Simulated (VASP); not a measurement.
Input:

```
AgInO2
1.0
    1.66896     0.96358     6.36054
   -1.66896     0.96358     6.36054
    0.00000    -1.92715     6.36054
In Ag O
1 1 2
Direct
  0.50000   0.50000   0.50000
  0.00000   0.00000   0.00000
  0.89007   0.89007   0.89007
  0.10993   0.10993   0.10993
```

Computed with PBE GGA, VASP's PBE PAW potentials (set 64) (plane waves; VASP). Settings: 500 eV cut-off, Gaussian smearing of 0.050 eV, potentials In_d Ag O.

Unless said otherwise, spin-orbit coupling is left out, though it shifts the bands of the heavy elements here.

Problem. Give the energies of bands 8 to 21 at the high-symmetry points, in eV from the valence-band maximum.

Solution. 
| band | Γ | T | H2 | L | S0 | F |
|---|---|---|---|---|---|---|
| 8 | -5.91 | -4.70 | -5.66 | -5.61 | -5.66 | -5.93 |
| 9 | -3.23 | -4.40 | -5.00 | -5.51 | -5.01 | -4.65 |
| 10 | -2.85 | -3.25 | -4.16 | -4.32 | -4.24 | -4.00 |
| 11 | -2.85 | -3.05 | -3.81 | -3.71 | -3.71 | -3.24 |
| 12 | -2.71 | -3.05 | -3.22 | -3.25 | -3.36 | -3.12 |
| 13 | -2.71 | -2.71 | -2.75 | -1.95 | -2.62 | -2.97 |
| 14 | -2.44 | -2.71 | -2.59 | -1.91 | -2.58 | -2.84 |
| 15 | -1.96 | -1.38 | -2.39 | -1.91 | -2.19 | -2.39 |
| 16 | -1.96 | -1.38 | -1.55 | -1.70 | -1.92 | -1.95 |
| 17 | -0.69 | -1.08 | -1.38 | -1.30 | -1.24 | -0.56 |
| 18 | -0.69 | -1.08 | -0.03 | -0.35 | -0.05 | -0.01 |
| 19 | 0.22 | 1.74 | 5.21 | 3.31 | 5.46 | 3.53 |
| 20 | 4.50 | 3.28 | 5.78 | 4.95 | 5.76 | 4.88 |
| 21 | 5.11 | 5.94 | 5.99 | 5.17 | 5.78 | 6.60 |

The gap is indirect, 0.22 eV, from the valence maximum at S2-F at 0.45 to the conduction minimum at Γ.

The structure comes from a computed database's InAgO2 entry (R-3m); how it stands against other phases isn't given here. It was relaxed first.
